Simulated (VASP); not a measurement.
# AlPd (Fm-3m) in VASP: a series of runs, part 2 of 2

VASP 6.6.1. Earlier steps stand in the parts before.

## 4. Relaxation of cell and atoms, PBE

INCAR

```
SYSTEM = AlPd
ALGO     = Normal         ! electronic algorithm
EDIFF    = 1E-7           ! SCF threshold, eV
EDIFFG   = -0.04          ! ionic threshold
ENCUT    = 500            ! plane-wave cutoff, eV
GGA      = PE             ! functional
GGA_COMPAT= .False.      
IBRION   = 2              ! ionic algorithm
ISIF     = 3              ! what is computed and relaxed
ISMEAR   = 0              ! smearing method
LASPH    = .True.         ! aspherical terms in the spheres
LCHARG   = .False.        ! write CHGCAR
LREAL    = .False.        ! projectors in reciprocal space
LWAVE    = .False.        ! write WAVECAR
NELM     = 120            ! most SCF steps
NELMIN   = 4            
NSW      = 90             ! ionic steps
PREC     = Accurate       ! precision mode
SIGMA    = 0.1            ! smearing width, eV
```

KPOINTS

```
k-points
0
Gamma
  6 6 6
  0 0 0
```

POSCAR

```
AlPd
1.0
    0.0000000000      2.5026495300      2.5026495300
    2.5026495300      0.0000000000      2.5026495300
    2.5026495300      2.5026495300      0.0000000000
Al Pd
1 1
Direct
    0.5000000000      0.5000000000      0.5000000000
    0.0000000000      0.0000000000      0.0000000000
```

Potentials or basis: VASP PAW PBE potentials, release 64 (Al, Pd).

Launch:

```console
$ cat potpaw_PBE.64/Al/POTCAR potpaw_PBE.64/Pd/POTCAR > POTCAR
$ mpirun -np 1 vasp_std > vasp.out
```

OUTCAR:

```text
SYSTEM = AlPd
   EDIFF = 1E-7
   EDIFFG = -0.04
   ENCUT = 500
   GGA = PE
   IBRION = 2
   ISIF = 3
   ISMEAR = 0
   LASPH = .True.
   LREAL = .False.
   NELM = 120
   NELMIN = 4
   NSW = 90
   PREC = Accurate

 ion  position               nearest neighbor table
   1  0.500  0.500  0.500-   2 2.50   2 2.50   2 2.50   2 2.50   2 2.50   2 2.50
   2  0.000  0.000  0.000-   1 2.50   1 2.50   1 2.50   1 2.50   1 2.50   1 2.50

  LATTYP: Found a face centered cubic cell.
 ALAT       =     5.0052990600

  Lattice vectors:

 A1 = (   0.0000000000,   2.5026495300,   2.5026495300)
 A2 = (   2.5026495300,   0.0000000000,   2.5026495300)
 A3 = (   2.5026495300,   2.5026495300,   0.0000000000)

Analysis of symmetry for initial positions (statically):
=====================================================================
 Subroutine PRICEL returns:
 Original cell was already a primitive cell.

 Routine SETGRP: Setting up the symmetry group for a
 face centered cubic supercell.

 Subroutine GETGRP returns: Found 48 space group operations
 (whereof 48 operations were pure point group operations)
 out of a pool of 48 trial point group operations.

The static configuration has the point symmetry O_h .

Analysis of symmetry for dynamics (positions and initial velocities):
=====================================================================
 Subroutine PRICEL returns:
 Original cell was already a primitive cell.

 Routine SETGRP: Setting up the symmetry group for a
 face centered cubic supercell.

 Subroutine GETGRP returns: Found 48 space group operations
 (whereof 48 operations were pure point group operations)
 out of a pool of 48 trial point group operations.

The dynamic configuration has the point symmetry O_h .

 Subroutine INISYM returns: Found 48 space group operations
 (whereof 48 operations are pure point group operations),
 and found     1 'primitive' translations

----------------------------------------------------------------------------------------

                                     Primitive cell

  volume of cell :      31.3495

  direct lattice vectors                    reciprocal lattice vectors
     0.000000000  2.502649530  2.502649530    -0.199788262  0.199788262  0.199788262
     2.502649530  0.000000000  2.502649530     0.199788262 -0.199788262  0.199788262
     2.502649530  2.502649530  0.000000000     0.199788262  0.199788262 -0.199788262

  length of vectors
     3.539280907  3.539280907  3.539280907     0.346043421  0.346043421  0.346043421

  position of ions in fractional coordinates (direct lattice)
     0.500000000  0.500000000  0.500000000
     0.000000000  0.000000000  0.000000000

  ion indices of the primitive-cell ions
   primitive index   ion index
                 1           1
                 2           2

----------------------------------------------------------------------------------------

 KPOINTS: k-points

Automatic generation of k-mesh.
 Grid dimensions read from file:
 generate k-points for:    6    6    6

 Generating k-lattice:

  Cartesian coordinates                     Fractional coordinates (reciprocal lattice)
    -0.033298044  0.033298044  0.033298044     0.166666667  0.000000000  0.000000000
     0.033298044 -0.033298044  0.033298044     0.000000000  0.166666667  0.000000000
     0.033298044  0.033298044 -0.033298044     0.000000000  0.000000000  0.166666667

  Length of vectors
     0.057673903  0.057673903  0.057673903

  Shift w.r.t. Gamma in fractional coordinates (k-lattice)
     0.000000000  0.000000000  0.000000000

 Subroutine IBZKPT returns following result:
 ===========================================

 Found     16 irreducible k-points:

 Following reciprocal coordinates:
            Coordinates               Weight
  0.000000  0.000000  0.000000      1.000000
  0.166667  0.000000  0.000000      8.000000
  0.333333  0.000000  0.000000      8.000000
  0.500000  0.000000  0.000000      4.000000
  0.166667  0.166667  0.000000      6.000000
  0.333333  0.166667  0.000000     24.000000
[... 8 lines left out ...]
 -0.333333  0.333333  0.166667     24.000000
 -0.333333  0.500000  0.166667     12.000000
   k-points           NKPTS =     16   k-points in BZ     NKDIM =     16   number of bands    NBANDS=     10
   number of dos      NEDOS =    301   number of ions     NIONS =      2
   total plane-waves  NPLWV =  21952
   dimension x,y,z NGX =    28 NGY =   28 NGZ =   28
   dimension x,y,z NGXF=    56 NGYF=   56 NGZF=   56
   ions per type =               1   1
   NGX,Y,Z   is equivalent  to a cutoff of  13.15, 13.15, 13.15 a.u.
   NGXF,Y,Z  is equivalent  to a cutoff of  26.30, 26.30, 26.30 a.u.
 SYSTEM =  AlPd
   PREC   = accura    normal or accurate (medium, high low for compatibility)
   ISTART =      0    job   : 0-new  1-cont  2-samecut
   ICHARG =      2    charge: 1-file 2-atom 10-const
   ISPIN  =      1    spin polarized calculation?
   LNONCOLLINEAR =      F non collinear calculations
   LSORBIT =      F    spin-orbit coupling
   LASPH  =      T    aspherical Exc in radial PAW
   ENCUT  =  500.0 eV  36.75 Ry    6.06 a.u.   6.45  6.45  6.45*2*pi/ulx,y,z
   NELM   =    120;   NELMIN=  4; NELMDL= -5     # of ELM steps
   EDIFF  = 0.1E-06   stopping-criterion for ELM
   LREAL  =      F    real-space projection
   EDIFFG = -.4E-01   stopping-criterion for IOM
   NSW    =     90    number of steps for IOM
   IBRION =      2    ionic relax: 0-MD 1-quasi-New 2-CG
   NFREE  =      1    steps in history (QN), initial steepest desc. (CG)
   ISIF   =      3    stress and relaxation
   ISYM   =      2    0-nonsym 1-usesym 2-fastsym
   POTIM  = 0.5000    time-step for ionic-motion
   TEBEG  =    0.0;   TEEND  =   0.0 temperature during run
   PSTRESS=    0.0 pullay stress
   NELECT =      13.0000    total number of electrons
   NUPDOWN=      -1.0000    fix difference up-down
   EMIN   =  10.00;   EMAX   =-10.00  energy-range for DOS
   EFERMI =   0.00;   METHOD = LEGACY
   ISMEAR =     0;   SIGMA  =   0.10  broadening in eV -4-tet -1-fermi 0-gaus
   EFERMI_NEDOS =   21; number of points for ismear=-14 and -15
   IALGO  =     38    algorithm
   IMIX   =      4    mixing-type and parameters
     AMIX     =   0.40;   BMIX     =  1.00
     AMIX_MAG =   1.60;   BMIX_MAG =  1.00
  volume/ion in A,a.u.               =      15.67       105.78
  Fermi-wavevector in a.u.,A,eV,Ry     =   1.220804  2.306985 20.277609  1.490362
  Thomas-Fermi vector in A             =   2.356008
   LORBIT       =      0    0 simple, 1 ext, 2 COOP (PROOUT), +10 PAW based schemes
   GGA     = PE    functional components
   LHFCALC =     F    Hartree Fock is set to
   AEXX    =    0.0000 exact exchange contribution
   IVDW    =     0    specifies the selected vdW correction
   LEPSILON=     F    determine dielectric tensor
   LRPA    =     F    only Hartree local field effects (RPA)
 conjugate gradient relaxation of ions
 non-spin polarized calculation
 Gauss-broadening in eV      SIGMA  =   0.10
  energy-cutoff  :      500.00
  volume of cell :       31.35
 maximum number of plane-waves:       821
 NGX is ok and might be reduce to    28
   NGX = 13   NGY = 13   NGZ = 13

--------------------------------------- Ionic step        1  -------------------------------------------

 number of electron      12.9999998 magnetization

 Free energy of the ion-electron system (eV)
  ---------------------------------------------------
  ext. energy  EPLUGINS =         0.00000000
  ---------------------------------------------------
  free energy    TOTEN  =        -9.71964283 eV

  energy without entropy =       -9.71438753  energy(sigma->0) =       -9.71701518

------------------------ aborting loop because EDIFF is reached ----------------------------------------

  FORCE on cell =-STRESS in cart. coord.  units (eV):
  Direction    XX          YY          ZZ          XY          YZ          ZX
  --------------------------------------------------------------------------------------
  -------------------------------------------------------------------------------------
  Total        1.9493205      1.9493205      1.9493205      0.0000000     -0.0000000      0.0000000
  in kB       99.6239414     99.6239414     99.6239414      0.0000000     -0.0000000      0.0000000
  external PRESSURE =      99.6239414 kB  Pullay stress =       0.0000000 kB
[... 57 lines left out ...]
  energy  without entropy=       -9.7408949248  energy(sigma->0) =       -9.74397101

--------------------------------------- Ionic step        3  -------------------------------------------

 number of electron      13.0000004 magnetization

 Free energy of the ion-electron system (eV)
  ---------------------------------------------------
  ext. energy  EPLUGINS =         0.00000000
  ---------------------------------------------------
  free energy    TOTEN  =        -9.79010427 eV

  energy without entropy =       -9.78465560  energy(sigma->0) =       -9.78737994

 E-fermi :   8.1584     XC(G=0): -11.1287

 val. band max:        8.0006417803   @ k =   0.5000   0.5000   0.0000
 cond. band min:       8.2212669213   @ k =   0.5000   0.3333   0.0000
 fundamental gap:      0.2206251410
 Fermi energy:         8.1583658674

 k-point     1 :       0.0000    0.0000    0.0000
  band No.  band energies     occupation
      1      -1.0271      2.00000
      2       4.5661      2.00000
      3       4.5661      2.00000
      4       4.5661      2.00000
      5       4.6002      2.00000
      6       4.6002      2.00000
      7      13.6332      0.00000
      8      13.6332      0.00000
      9      13.6332      0.00000
     10      18.1020      0.00000
[... 222 lines left out ...]
  FREE ENERGIE OF THE ION-ELECTRON SYSTEM (eV)
  ---------------------------------------------------
  free  energy   TOTEN  =        -9.7901042750 eV

  energy  without entropy=       -9.7846556001  energy(sigma->0) =       -9.78737994

 reached required accuracy - stopping structural energy minimisation
```

Wall time 30 s (1 thread of Intel Xeon 8259CL, shared host); peak memory 0.16 GiB.

What came out:

| Property | Result |
| --- | --- |
| Free energy | -9.7901 eV |
| Relaxed volume | 16.90 Å³/atom |
| Relaxed cell | a = 3.630 Å, b = 3.630 Å, c = 3.630 Å, α = 60.00°, β = 60.00°, γ = 60.00° |
| Space group after relaxing (to 0.05 Å) | Fm-3m (No. 225) |
| Energy gained by relaxing | 35.2 meV/atom |
| Ionic steps | 3 |
| Pressure after relaxing | 0.0 GPa |

Step by step:
| step | energy change (eV) | largest force (eV/Å) | pressure (GPa) | volume (Å³) |
| --- | --- | --- | --- | --- |
| 1 | 0.0000 | 0.0000 | 9.96 | 31.35 |
| 2 | -0.0274 | 0.0000 | -5.94 | 35.98 |
| 3 | -0.0705 | 0.0000 | 0.00 | 33.81 |

Final structure:
```xyz
2
Lattice="0.0000 2.5665 2.5665 2.5665 0.0000 2.5665 2.5665 2.5665 0.0000" Properties=species:S:1:pos:R:3 pbc="T T T"
Al    2.5665    2.5665    2.5665
Pd    0.0000    0.0000    0.0000
```

Caveat: the k points lie up to 0.35 Å⁻¹ apart in the final cell.

## 5. Summary

```csv
task,cell,gap on the mesh (eV),pressure (GPa)
single point,"a = 3.539 Å, angles 60.0°, 2 atoms",none,9.9
single point,"a = 3.627 Å, angles 60.0°, 2 atoms",none,0.2
relaxation of cell and atoms,"relaxed from a = 3.539 Å, angles 60.0°, 2 atoms",none,0.0
```

Alike in all rows: level PBE; potentials or basis VASP PAW PBE potentials, release 64 (Al, Pd); no spin polarisation; k mesh 6 × 6 × 6; cutoff (eV) 500; smearing gaussian 0.1 eV.

Caveats: some runs use coarse meshes.

Total energies depend on the potentials used, so only differences within one code and one set of settings carry meaning.
